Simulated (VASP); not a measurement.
# Settings for ZnS: molecular dynamics at constant energy

ZnS, F-43m (no. 216), 8 atoms in the cell. PBE, molecular dynamics; PAW potentials Zn, S (PBE set). VASP 6.6.1.

Wanted: spread of the conserved energy within 1 meV/atom; rise of the mean potential energy above the start within 2 meV/atom; mean pressure within 0.5 GPa.

Ensemble: NVE; Temperature set (K): 600.

POSCAR:
```
ZnS
1.0
    5.4040000000      0.0000000000      0.0000000000
    0.0000000000      5.4040000000      0.0000000000
    0.0000000000      0.0000000000      5.4040000000
Zn S
4 4
Direct
    0.2500000000      0.2500000000      0.2500000000
    0.2500000000      0.7500000000      0.7500000000
    0.7500000000      0.2500000000      0.7500000000
    0.7500000000      0.7500000000      0.2500000000
    0.0000000000      0.0000000000      0.0000000000
    0.0000000000      0.5000000000      0.5000000000
    0.5000000000      0.0000000000      0.5000000000
    0.5000000000      0.5000000000      0.0000000000
```

The series start from Time step (fs): 2; Electronic threshold (eV): 1e-5; Cutoff (eV): 280; k mesh: 2 × 2 × 2; Precision and projection: Accurate, reciprocal space; Electronic algorithm: Normal; Extrapolation between steps: IWAVPR 12, NELMIN 4. Each series keeps the choices made before it, and each single choice may use up half of a tolerance.

## Time step (fs)

| Time step (fs) | Spread of the conserved energy (meV/atom) | Rise of the mean potential energy above the start (meV/atom) | Mean pressure (GPa) | Time (s) |
|---|---|---|---|---|
| 6 | 1.0 | 30.1 | 1.52 | 40 |
| 4 | 0.5 | 30.7 | 1.53 | 57 |
| 3 | 0.3 | 31.0 | 1.54 | 67 |
| 2 | 0.2 | 31.1 | 1.53 | 118 |
| 1 (reference) | 0.1 | 31.3 | 1.53 | 200 |

## Electronic threshold (eV)

| Electronic threshold (eV) | Spread of the conserved energy (meV/atom) | Rise of the mean potential energy above the start (meV/atom) | Mean pressure (GPa) | Time (s) |
|---|---|---|---|---|
| 0.001 | 0.9 | 30.9 | 1.54 | 46 |
| 0.0001 | 0.5 | 30.7 | 1.54 | 62 |
| 1e-5 | 0.5 | 30.7 | 1.53 | 57 |
| 1e-6 | 0.4 | 30.7 | 1.55 | 72 |
| 1e-7 (reference) | 0.4 | 30.7 | 1.54 | 96 |

## Cutoff (eV)

| Cutoff (eV) | Spread of the conserved energy (meV/atom) | Rise of the mean potential energy above the start (meV/atom) | Mean pressure (GPa) | Time (s) |
|---|---|---|---|---|
| 210 | 0.7 | 30.8 | -22.67 | 54 |
| 250 | 0.8 | 30.6 | -2.24 | 51 |
| 280 | 0.9 | 30.9 | 1.54 | 46 |
| 320 | 0.9 | 30.9 | 2.34 | 59 |
| 360 | 0.7 | 30.8 | 2.19 | 77 |
| 400 (reference) | 0.8 | 30.8 | 2.21 | 71 |

## k mesh

| k mesh | Spread of the conserved energy (meV/atom) | Rise of the mean potential energy above the start (meV/atom) | Mean pressure (GPa) | Time (s) |
|---|---|---|---|---|
| 1 × 1 × 1 | 0.5 | 30.3 | 7.25 | 23 |
| 2 × 2 × 2 | 0.9 | 30.9 | 2.34 | 59 |
| 3 × 3 × 3 | 0.8 | 30.7 | 1.98 | 88 |
| 4 × 4 × 4 (reference) | 0.9 | 30.8 | 1.98 | 151 |

## Precision and projection

| Precision and projection | Spread of the conserved energy (meV/atom) | Rise of the mean potential energy above the start (meV/atom) | Mean pressure (GPa) | Time (s) |
|---|---|---|---|---|
| Accurate, reciprocal space | 0.8 | 30.7 | 1.98 | 88 |
| Accurate, Auto | 0.8 | 30.7 | 1.97 | 186 |
| Normal, Auto | 0.8 | 30.6 | 2.00 | 71 |
| Single, Auto | 0.7 | 29.5 | 2.15 | 96 |
| Low, On | 2.8 | 33.3 | 1.72 | 52 |

## Electronic algorithm

| Electronic algorithm | Spread of the conserved energy (meV/atom) | Rise of the mean potential energy above the start (meV/atom) | Mean pressure (GPa) | Time (s) |
|---|---|---|---|---|
| Normal | 0.8 | 30.7 | 1.98 | 88 |
| Fast | 0.8 | 30.5 | 2.02 | 95 |
| VeryFast | 0.7 | 30.5 | 2.00 | 97 |
| All | 0.8 | 30.6 | 2.03 | 138 |

## Extrapolation between steps

| Extrapolation between steps | Spread of the conserved energy (meV/atom) | Rise of the mean potential energy above the start (meV/atom) | Mean pressure (GPa) | Time (s) |
|---|---|---|---|---|
| IWAVPR 12, NELMIN 4 | 0.8 | 30.7 | 1.98 | 88 |
| NELMIN 2 | 1.2 | 30.8 | 1.99 | 92 |
| MAXMIX 40 | 1.1 | 30.4 | 2.45 | 121 |
| IWAVPR 11 | 3.0 | 31.2 | 1.89 | 111 |
| IWAVPR 0 | 1.0 | 30.3 | 1.95 | 142 |
| IWAVPR 13 | 2.4 | 31.0 | 2.00 | 94 |

## Question

The rows run from the loosest to the tightest. For each series: choose the loosest value from which every tighter one stays within half of the tolerance; for a choice without an order, such as the algorithm, keep the first row unless others stay within half of the tolerance and are at least 30 % faster, and then take the fastest.

## Answer

- Time step (fs): 4
- Electronic threshold (eV): 0.001
- Cutoff (eV): 320
- k mesh: 3 × 3 × 3
- Precision and projection: Accurate, reciprocal space
- Electronic algorithm: Normal
- Extrapolation between steps: IWAVPR 12, NELMIN 4

## All choices together

| Input | Spread of the conserved energy (meV/atom) | Rise of the mean potential energy above the start (meV/atom) | Mean pressure (GPa) | Time (s) |
|---|---|---|---|---|
| defaults with a 3 fs step (naive) | 0.3 | 30.4 | 5.80 | 21 |
| chosen settings | 0.8 | 30.7 | 1.98 | 88 |
| reference settings throughout | 0.0 | 31.1 | 1.87 | 1022 |

The tolerance is met.

## The input

INCAR:
```
SYSTEM = ZnS
GGA      = PE             ! functional
PREC     = Accurate       ! precision mode
ENCUT    = 320            ! plane-wave cutoff, eV
EDIFF    = 0.001          ! SCF threshold, eV
NELMIN   = 4            
NELM     = 60             ! most SCF steps
ALGO     = Normal         ! electronic algorithm
LREAL    = .FALSE.        ! projectors in reciprocal space
LASPH    = .TRUE.         ! aspherical terms in the spheres
ISMEAR   = 0              ! smearing method
SIGMA    = 0.05           ! smearing width, eV
ISYM     = 0            
LWAVE    = .FALSE.        ! write WAVECAR
LCHARG   = .FALSE.        ! write CHGCAR
IBRION   = 0              ! ionic algorithm
NSW      = 20             ! ionic steps
POTIM    = 4.0            ! step
TEBEG    = 600          
MDALGO   = 1            
ANDERSEN_PROB= 0.0          
ISIF     = 2              ! what is computed and relaxed
RANDOM_SEED= 111240 0 0   
KPAR     = 4             
```

KPOINTS:
```
Automatic mesh
0
Gamma
  3 3 3
  0 0 0
```

Commands:
```
cat potpaw_PBE.64/Zn/POTCAR potpaw_PBE.64/S/POTCAR > POTCAR
mpirun -np 4 vasp_std > vasp.out
```

Limits: 80 fs of 8 atoms are too short for converged averages; the cell is only 5.4 Å across, so each atom moves in step with near copies of itself.

The chosen input took VASP 6.6.1 88 s on 4 cores (Intel Xeon Platinum 8259CL @ 2.50GHz (Skylake/Cascade Lake)), a shared host.

## An input that fails: electronic threshold far too loose

It runs to its end, but against the starting run it is off by 3.2 meV/atom in the spread of the conserved energy, 0.2 meV/atom in the rise of the mean potential energy above the start, 0.25 GPa in the mean pressure.

Changed tags against the starting input:
```
- EDIFF = 1e-05
- NELMIN = 4
+ EDIFF = 0.1
```
